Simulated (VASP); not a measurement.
# RbNa2Au (P1) in VASP: single point with RPBE

Aim: the single point of RbNa2Au with RPBE.

All numbers are computed with VASP 6.6.1; they aren't measurements. Logs are shortened: lines on timing, memory, paths and dates and some standing lists are left out, and cuts for length are marked.

## Step 1: Starting point

The typed cell holds 8 atoms: a = 5.349 Å, b = 5.426 Å, c = 10.806 Å, α = 90.08°, β = 90.46°, γ = 119.92°.

The cell was built by a generator and needn't be a form met in nature.

## Step 2: Single point, RPBE

Input file INCAR:

```
ALGO = Fast
EDIFF = 1E-7
ENCUT = 520
GGA = RP
ISIF = 2
ISMEAR = -1
LASPH = T
LCHARG = F
LREAL = F
LWAVE = F
NBANDS = 44
NELM = 60
PREC = Accurate
SIGMA = 0.1
```

Input file KPOINTS:

```
Automatic mesh
0
Gamma
  4 4 2
  0.5 0.5 0
```

Input file POSCAR:

```
RbNa2Au
1.0
    5.3491740000     -0.0182150000     -0.0217150000
   -2.6903610000      4.7125060000     -0.0036260000
   -0.0432210000     -0.0332880000     10.8054620000
Na Rb Au
4 2 2
Direct
    0.3258750000      0.6671320000      0.5760420000
    0.6613790000      0.3286020000      0.0797070000
    0.3390710000      0.6744350000      0.9174470000
    0.6744130000      0.3313310000      0.4196220000
    0.0067400000      0.9998960000      0.2521660000
    0.9926390000      0.9881680000      0.7532930000
    0.3425720000      0.6704090000      0.2517040000
    0.6693140000      0.3300750000      0.7475350000
```

Potentials or basis: VASP PAW PBE potentials, release 64 (Na_pv, Rb_sv, Au).

The run is started by

```
$ cat potpaw_PBE.64/Na_pv/POTCAR potpaw_PBE.64/Rb_sv/POTCAR potpaw_PBE.64/Au/POTCAR > POTCAR
$ mpirun -np 1 vasp_std > vasp.out
```

OUTCAR:

```text
EDIFF = 1E-7
   ENCUT = 520
   GGA = RP
   ISIF = 2
   ISMEAR = -1
   LASPH = T
   LREAL = F
   NELM = 60
   PREC = Accurate

 ion  position               nearest neighbor table
   1  0.326  0.667  0.576-   6 3.61   6 3.62   6 3.73
   2  0.661  0.329  0.080-   5 3.58   5 3.65   5 3.66
   3  0.339  0.674  0.917-   6 3.53   6 3.55   6 3.67
   4  0.674  0.331  0.420-   5 3.57   5 3.59   5 3.64
   5  0.007  1.000  0.252-   7 3.08   7 3.10   7 3.15   4 3.57   2 3.58   4 3.59   4 3.64   2 3.65
                             2 3.66   6 5.39   6 5.42
   6  0.993  0.988  0.753-   8 3.10   8 3.10   8 3.14   3 3.53   3 3.55   1 3.61   1 3.62   3 3.67
                             1 3.73   5 5.39   5 5.42
   7  0.343  0.670  0.252-   5 3.08   5 3.10   5 3.15
   8  0.669  0.330  0.748-   6 3.10   6 3.10   6 3.14

  LATTYP: Found a triclinic cell.
 ALAT       =     5.3492490884
 B/A-ratio  =     1.7438220833
 C/A-ratio  =     2.0200217891
 COS(alpha) =     0.0038241596
 COS(beta)  =     0.0080487209
 COS(gamma) =     0.8635811136

  Lattice vectors:

 A1 = (   5.3491740000,  -0.0182150000,  -0.0217150000)
 A2 = (   8.0395350000,  -4.7307210000,  -0.0180890000)
 A3 = (   0.0432210000,   0.0332880000, -10.8054620000)

Analysis of symmetry for initial positions (statically):
=====================================================================
 Subroutine PRICEL returns:
 Original cell was already a primitive cell.

 Routine SETGRP: Setting up the symmetry group for a
 triclinic supercell.

 Subroutine GETGRP returns: Found  1 space group operations
 (whereof  1 operations were pure point group operations)
 out of a pool of  2 trial point group operations.

The static configuration has the point symmetry C_1 .

Analysis of symmetry for dynamics (positions and initial velocities):
=====================================================================
 Subroutine PRICEL returns:
 Original cell was already a primitive cell.

 Routine SETGRP: Setting up the symmetry group for a
 triclinic supercell.

 Subroutine GETGRP returns: Found  1 space group operations
 (whereof  1 operations were pure point group operations)
 out of a pool of  2 trial point group operations.

The dynamic configuration has the point symmetry C_1 .

 Subroutine INISYM returns: Found  1 space group operations
 (whereof  1 operations are pure point group operations),
 and found     1 'primitive' translations

----------------------------------------------------------------------------------------

                                     Primitive cell

  volume of cell :     271.8477

  direct lattice vectors                    reciprocal lattice vectors
     5.349174000 -0.018215000 -0.021715000     0.187313274  0.106937633  0.001078677
    -2.690361000  4.712506000 -0.003626000     0.000726673  0.212616684  0.000657907
    -0.043221000 -0.033288000 10.805462000     0.000376675  0.000286253  0.092548177

  length of vectors
     5.349249088  5.426395513 10.805599714     0.215692103  0.212618943  0.092549386

  position of ions in fractional coordinates (direct lattice)
     0.325875000  0.667132000  0.576042000
     0.661379000  0.328602000  0.079707000
     0.339071000  0.674435000  0.917447000
     0.674413000  0.331331000  0.419622000
     0.006740000  0.999896000  0.252166000
     0.992639000  0.988168000  0.753293000
     0.342572000  0.670409000  0.251704000
     0.669314000  0.330075000  0.747535000

  ion indices of the primitive-cell ions
   primitive index   ion index
                 1           1
                 2           2
                 3           3
                 4           4
                 5           5
                 6           6
                 7           7
                 8           8

----------------------------------------------------------------------------------------

 KPOINTS: Automatic mesh

Automatic generation of k-mesh.
 Grid dimensions read from file:
 generate k-points for:    4    4    2

 Generating k-lattice:

  Cartesian coordinates                     Fractional coordinates (reciprocal lattice)
     0.046828318  0.026734408  0.000269669     0.250000000  0.000000000  0.000000000
     0.000181668  0.053154171  0.000164477    -0.000000000  0.250000000  0.000000000
     0.000188337  0.000143127  0.046274088     0.000000000  0.000000000  0.500000000

  Length of vectors
     0.053923026  0.053154736  0.046274693

  Shift w.r.t. Gamma in fractional coordinates (k-lattice)
     0.500000000  0.500000000  0.000000000

 Subroutine IBZKPT returns following result:
 ===========================================

 Found     16 irreducible k-points:

 Following reciprocal coordinates:
            Coordinates               Weight
  0.125000  0.125000  0.000000      2.000000
  0.375000  0.125000  0.000000      2.000000
 -0.375000  0.125000  0.000000      2.000000
 -0.125000  0.125000 -0.000000      2.000000
  0.125000  0.375000  0.000000      2.000000
  0.375000  0.375000  0.000000      2.000000
[... 8 lines left out ...]
 -0.375000  0.375000  0.500000      2.000000
 -0.125000  0.375000  0.500000      2.000000
   k-points           NKPTS =     16   k-points in BZ     NKDIM =     16   number of bands    NBANDS=     44
   number of dos      NEDOS =    301   number of ions     NIONS =      8
   total plane-waves  NPLWV = 128000
   dimension x,y,z NGX =    40 NGY =   40 NGZ =   80
   dimension x,y,z NGXF=    80 NGYF=   80 NGZF=  160
   ions per type =               4   2   2
   NGX,Y,Z   is equivalent  to a cutoff of  12.43, 12.25, 12.31 a.u.
   NGXF,Y,Z  is equivalent  to a cutoff of  24.86, 24.51, 24.62 a.u.
 SYSTEM =  unknown system
   PREC   = accura    normal or accurate (medium, high low for compatibility)
   ISTART =      0    job   : 0-new  1-cont  2-samecut
   ICHARG =      2    charge: 1-file 2-atom 10-const
   ISPIN  =      1    spin polarized calculation?
   LNONCOLLINEAR =      F non collinear calculations
   LSORBIT =      F    spin-orbit coupling
   LASPH  =      T    aspherical Exc in radial PAW
   ENCUT  =  520.0 eV  38.22 Ry    6.18 a.u.   9.95 10.09 20.09*2*pi/ulx,y,z
   NELM   =     60;   NELMIN=  2; NELMDL= -5     # of ELM steps
   EDIFF  = 0.1E-06   stopping-criterion for ELM
   LREAL  =      F    real-space projection
   EDIFFG = 0.1E-05   stopping-criterion for IOM
   NSW    =      0    number of steps for IOM
   IBRION =     -1    ionic relax: 0-MD 1-quasi-New 2-CG
   NFREE  =      0    steps in history (QN), initial steepest desc. (CG)
   ISIF   =      2    stress and relaxation
   ISYM   =      2    0-nonsym 1-usesym 2-fastsym
   POTIM  = 0.5000    time-step for ionic-motion
   TEBEG  =    0.0;   TEEND  =   0.0 temperature during run
   PSTRESS=    0.0 pullay stress
   NELECT =      68.0000    total number of electrons
   NUPDOWN=      -1.0000    fix difference up-down
   EMIN   =  10.00;   EMAX   =-10.00  energy-range for DOS
   EFERMI =   0.00;   METHOD = LEGACY
   ISMEAR =    -1;   SIGMA  =   0.10  broadening in eV -4-tet -1-fermi 0-gaus
   EFERMI_NEDOS =   21; number of points for ismear=-14 and -15
   IALGO  =     68    algorithm
   IMIX   =      4    mixing-type and parameters
     AMIX     =   0.40;   BMIX     =  1.00
     AMIX_MAG =   1.60;   BMIX_MAG =  1.00
  volume/ion in A,a.u.               =      33.98       229.31
  Fermi-wavevector in a.u.,A,eV,Ry     =   1.031500  1.949252 14.476494  1.063992
  Thomas-Fermi vector in A             =   2.165651
   LORBIT       =      0    0 simple, 1 ext, 2 COOP (PROOUT), +10 PAW based schemes
   GGA     = RP    functional components
   LHFCALC =     F    Hartree Fock is set to
   AEXX    =    0.0000 exact exchange contribution
   IVDW    =     0    specifies the selected vdW correction
   LEPSILON=     F    determine dielectric tensor
   LRPA    =     F    only Hartree local field effects (RPA)
 non-spin polarized calculation
 RMM-DIIS sequential band-by-band and
  energy-cutoff  :      520.00
  volume of cell :      271.85
 maximum number of plane-waves:      7347
   NGX = 19   NGY = 21   NGZ = 41

 number of electron      68.0000001 magnetization

 Free energy of the ion-electron system (eV)
  ---------------------------------------------------
  ext. energy  EPLUGINS =         0.00000000
  ---------------------------------------------------
  free energy    TOTEN  =       -11.81937479 eV

  energy without entropy =      -11.73488615  energy(sigma->0) =      -11.77713047

 E-fermi :   1.8200     XC(G=0):  -7.4185

 val. band max:        1.7705047932   @ k =  -0.3750   0.1250   0.0000
 cond. band min:       1.9286363639   @ k =  -0.1250   0.3750   0.0000
 fundamental gap:      0.1581315707
 Fermi energy:         1.8199509739

 k-point     1 :       0.1250    0.1250    0.0000
  band No.  band energies     occupation
      1     -25.9190      2.00000
      2     -25.9125      2.00000
      3     -23.2193      2.00000
      4     -23.2135      2.00000
      5     -23.1969      2.00000
      6     -23.1906      2.00000
[... 36 lines left out ...]
     43       6.0229      0.00000
     44       6.4927      0.00000

 k-point     2 :       0.3750    0.1250    0.0000
  band No.  band energies     occupation
      1     -25.9176      2.00000
      2     -25.9109      2.00000
      3     -23.2195      2.00000
      4     -23.2138      2.00000
      5     -23.1979      2.00000
      6     -23.1907      2.00000
[... 36 lines left out ...]
     43       6.0670      0.00000
     44       6.5028      0.00000

 k-point     3 :      -0.3750    0.1250    0.0000
  band No.  band energies     occupation
      1     -25.9182      2.00000
      2     -25.9115      2.00000
      3     -23.2193      2.00000
      4     -23.2139      2.00000
      5     -23.1974      2.00000
      6     -23.1906      2.00000
[... 600 lines left out ...]
     43       5.7554      0.00000
     44       5.8285      0.00000

 k-point    16 :      -0.1250    0.3750    0.5000
  band No.  band energies     occupation
      1     -25.9182      2.00000
      2     -25.9117      2.00000
      3     -23.2195      2.00000
      4     -23.2135      2.00000
      5     -23.1976      2.00000
      6     -23.1909      2.00000
[... 36 lines left out ...]
     43       6.3445      0.00000
     44       6.3931      0.00000

------------------------ aborting loop because EDIFF is reached ----------------------------------------

  FORCE on cell =-STRESS in cart. coord.  units (eV):
  Direction    XX          YY          ZZ          XY          YZ          ZX
  --------------------------------------------------------------------------------------
  -------------------------------------------------------------------------------------
  Total        7.4864425      6.6852118     -0.8680459     -0.0961597      0.0739487      0.1003989
  in kB       44.1225297     39.4003502     -5.1159653     -0.5667323      0.4358281      0.5917169
  external PRESSURE =      26.1356382 kB  Pullay stress =       0.0000000 kB

 VOLUME and BASIS-vectors are now :
 -----------------------------------------------------------------------------
  energy-cutoff  :      520.00
  volume of cell :      271.85
      direct lattice vectors                 reciprocal lattice vectors
     5.349174000 -0.018215000 -0.021715000     0.187313274  0.106937633  0.001078677
    -2.690361000  4.712506000 -0.003626000     0.000726673  0.212616684  0.000657907
    -0.043221000 -0.033288000 10.805462000     0.000376675  0.000286253  0.092548177

 POSITION                                       TOTAL-FORCE (eV/Angst)
 -----------------------------------------------------------------------------------
     -0.07656      3.11875      6.21490         0.049422     -0.033314     -0.219355
      2.65033      1.53384      0.84572         0.031360      0.039263     -0.247521
     -0.04038      3.14156      9.90363        -0.017558     -0.077602      0.271541
      2.69802      1.53515      4.51836        -0.037759      0.010859      0.253203
     -2.66493      4.70350      2.72100        -0.003708      0.091509     -0.017060
      2.61871      4.61359      8.11454         0.066807      0.135497     -0.006646
      0.01796      3.14469      2.70991        -0.038353     -0.131278     -0.003830
      2.65995      1.51840      8.06173        -0.050211     -0.034933     -0.030331
 -----------------------------------------------------------------------------------
    total drift:                               -0.000050      0.000976     -0.000652

  FREE ENERGIE OF THE ION-ELECTRON SYSTEM (eV)
  ---------------------------------------------------
  free  energy   TOTEN  =       -11.8193747907 eV

  energy  without entropy=      -11.7348861534  energy(sigma->0) =      -11.77713047
```

Run time: 6.1 min. Hardware: 1 thread of Intel Xeon Platinum 8375C at 2.90GHz (Ice Lake), shared host; peak memory 0.46 GiB.

What came out:

- Free energy: -11.8194 eV
- Pressure: 2.6 GPa
- Largest force: 0.283 eV/Å
- Band gap on the k mesh: none (metal or under the smearing width)

Forces on the atoms (eV/Å):
```
Na   0.049 -0.033 -0.219
Na   0.031  0.039 -0.248
Na  -0.018 -0.078  0.272
Na  -0.038  0.011  0.253
Rb  -0.004  0.092 -0.017
Rb   0.067  0.135 -0.007
Au  -0.038 -0.131 -0.004
Au  -0.050 -0.035 -0.030
```

Caveat: the PAW data sets were made with another functional, which shifts forces and pressure a little. Spin-orbit coupling is left out, which matters for the levels of Au.
